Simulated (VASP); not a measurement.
The input files of a VASP run:

File POSCAR:
```
Tb
1
    1.8360000000    -3.1800450000     0.0000000000
    1.8360000000     3.1800450000     0.0000000000
    0.0000000000     0.0000000000     5.8038000000
Tb
2
Direct
  0.3581512146   0.7072082625   0.2500000000
  0.6666670000   0.3333330000   0.7500000000
```

**INCAR**
```
SYSTEM = Tb
PREC = Accurate
ENCUT = 400
EDIFF = 1E-6
NELM = 100
ALGO = Normal
LREAL = .FALSE.
LASPH = .TRUE.
ISMEAR = 1
SIGMA = 0.1
GGA = PE
LMAXMIX = 6
LWAVE = .FALSE.
LCHARG = .FALSE.
ISIF = 2
IBRION = 2
NSW = 40
EDIFFG = 0.01
```

**KPOINTS**
```
Automatic mesh
0
Gamma
9 9 5
0 0 0
```

POTCAR, in this order: Tb_3 (PBE.64 set). Program: vasp_std.

What happens when VASP runs on this input?

There is a fault: EDIFFG is positive, so the stop tests the energy change and not the forces. The run ends without an error. Against the sound run, the energy per atom (σ→0) rises by 0.001 eV/atom; the pressure stays essentially unchanged; the largest force increases by 0.079 eV/Å.

File standard output:
```
 POSCAR found type information on POSCAR Tb
 POSCAR found :  1 types and       2 ions
 Reading from existing POTCAR
 Reading from existing POTCAR
 LDA part: xc-table for (Slater+PW92), standard interpolation
 POSCAR, INCAR and KPOINTS ok, starting setup
 WAVECAR not read
 entering main loop
       N       E                     dE             d eps       ncg     rms          rms(c)
DAV:   1     0.353663257718E+02    0.35366E+02   -0.79090E+03  3206   0.101E+03
DAV:   2    -0.736818116531E+01   -0.42735E+02   -0.41804E+02  3558   0.223E+02
DAV:   3    -0.904582682879E+01   -0.16776E+01   -0.15818E+01  4412   0.272E+01
DAV:   4    -0.908071340092E+01   -0.34887E-01   -0.34590E-01  3609   0.409E+00
DAV:   5    -0.908168180378E+01   -0.96840E-03   -0.96805E-03  4725   0.554E-01    0.224E+01
DAV:   6    -0.908034615451E+01    0.13356E-02   -0.23602E-02  3867   0.127E+00    0.134E+01
DAV:   7    -0.908767595080E+01   -0.73298E-02   -0.42975E-02  3982   0.173E+00    0.213E-01
DAV:   8    -0.908734486951E+01    0.33108E-03   -0.22994E-03  3733   0.383E-01    0.561E-02
DAV:   9    -0.908735596146E+01   -0.11092E-04   -0.20615E-04  4038   0.113E-01    0.328E-02
DAV:  10    -0.908734979782E+01    0.61636E-05   -0.31028E-05  3813   0.405E-02    0.399E-02
DAV:  11    -0.908735107270E+01   -0.12749E-05   -0.43908E-06  3663   0.156E-02    0.125E-03
DAV:  12    -0.908735131392E+01   -0.24123E-06   -0.26784E-07  2034   0.461E-03
   1 F= -.90873513E+01 E0= -.90875298E+01  d E =-.908735E+01
 curvature:   0.00 expect dE= 0.000E+00 dE for cont linesearch  0.000E+00
 trial: gam= 0.00000 g(F)=  0.310E-02 g(S)=  0.000E+00 ort = 0.000E+00 (trialstep = 0.100E+01)
 search vector abs. value=  0.310E-02
 bond charge predicted
       N       E                     dE             d eps       ncg     rms          rms(c)
DAV:   1    -0.908812466066E+01   -0.77359E-03   -0.25994E-01  3218   0.487E+00    0.150E-01
DAV:   2    -0.909025764085E+01   -0.21330E-02   -0.21731E-02  3718   0.125E+00    0.523E-02
DAV:   3    -0.909025975481E+01   -0.21140E-05   -0.18366E-04  4225   0.119E-01    0.415E-02
DAV:   4    -0.909025679644E+01    0.29584E-05   -0.81091E-06  3921   0.237E-02    0.273E-02
DAV:   5    -0.909025582424E+01    0.97220E-06   -0.93055E-06  3488   0.265E-02
   2 F= -.90902558E+01 E0= -.90906093E+01  d E =-.290451E-02
 ZBRENT: can't locate minimum, use default step
 trial-energy change:   -0.002905  1 .order   -0.002907   -0.003101   -0.002714
 step:   4.0000(harm=  8.0099)  dis= 0.03152  next Energy=    -9.099769 (dE=-0.124E-01)
 bond charge predicted
       N       E                     dE             d eps       ncg     rms          rms(c)
DAV:   1    -0.907736274228E+01    0.12894E-01   -0.23403E+00  3208   0.146E+01    0.454E-01
DAV:   2    -0.909654887071E+01   -0.19186E-01   -0.19556E-01  3718   0.375E+00    0.149E-01
DAV:   3    -0.909656890340E+01   -0.20033E-04   -0.16688E-03  4218   0.360E-01    0.119E-01
DAV:   4    -0.909654326328E+01    0.25640E-04   -0.70741E-05  3944   0.697E-02    0.791E-02
DAV:   5    -0.909653387742E+01    0.93859E-05   -0.77340E-05  3503   0.764E-02    0.481E-03
DAV:   6    -0.909653403236E+01   -0.15494E-06   -0.48679E-06  3713   0.206E-02
   3 F= -.90965340E+01 E0= -.90973313E+01  d E =-.918272E-02
 curvature:  -2.69 expect dE=-0.186E-02 dE for cont linesearch -0.186E-02
 trial: gam=-0.24870 g(F)=  0.692E-03 g(S)=  0.000E+00 ort = 0.146E-02 (trialstep = 0.160E+01)
 search vector abs. value=  0.156E-03
 reached required accuracy - stopping structural energy minimisation
```

**OUTCAR**
```
------------------------ aborting loop because EDIFF is reached ----------------------------------------
  FORCE on cell =-STRESS in cart. coord.  units (eV):
  Direction    XX          YY          ZZ          XY          YZ          ZX
  --------------------------------------------------------------------------------------
  Total       -0.6751746     -0.7346229     -0.8834276      0.0777218      0.0000000      0.0000000
  in kB      -15.9616679    -17.3670738    -20.8849364      1.8374049      0.0000000      0.0000000
  external PRESSURE =     -18.0712260 kB  Pullay stress =       0.0000000 kB
  volume of cell :       67.77
      direct lattice vectors                 reciprocal lattice vectors
     1.836000000 -3.180045000  0.000000000     0.272331155 -0.157230479  0.000000000
     1.836000000  3.180045000  0.000000000     0.272331155  0.157230479  0.000000000
     0.000000000  0.000000000  5.803800000     0.000000000  0.000000000  0.172300906
 POSITION                                       TOTAL-FORCE (eV/Angst)
 -----------------------------------------------------------------------------------
      1.92448      1.09577      1.45095        -0.078721     -0.031170      0.000000
      1.86752     -1.04577      4.35285         0.078721      0.031170      0.000000
 -----------------------------------------------------------------------------------
    total drift:                               -0.000002     -0.000001     -0.000000
  FREE ENERGIE OF THE ION-ELECTRON SYSTEM (eV)
  ---------------------------------------------------
  free  energy   TOTEN  =        -9.0965340324 eV

  energy  without entropy=       -9.0989257790  energy(sigma->0) =       -9.09733128

 reached required accuracy - stopping structural energy minimisation
```
(Selected blocks of OUTCAR.)

To mend it, set EDIFFG = -0.01.

The mended run (PBE GGA, plane waves, VASP's PBE PAW potentials (set 64)) converges, and its OSZICAR ends with
```
   5 F= -.90991011E+01 E0= -.91001098E+01  d E =-.117498E-01
```

The compound is Tb in the hcp structure. In the starting cell atoms are displaced from their ideal sites. The 4f electrons are frozen in the core of the lanthanide potential, so 4f levels, which can set the real gap, and their magnetism are missing.
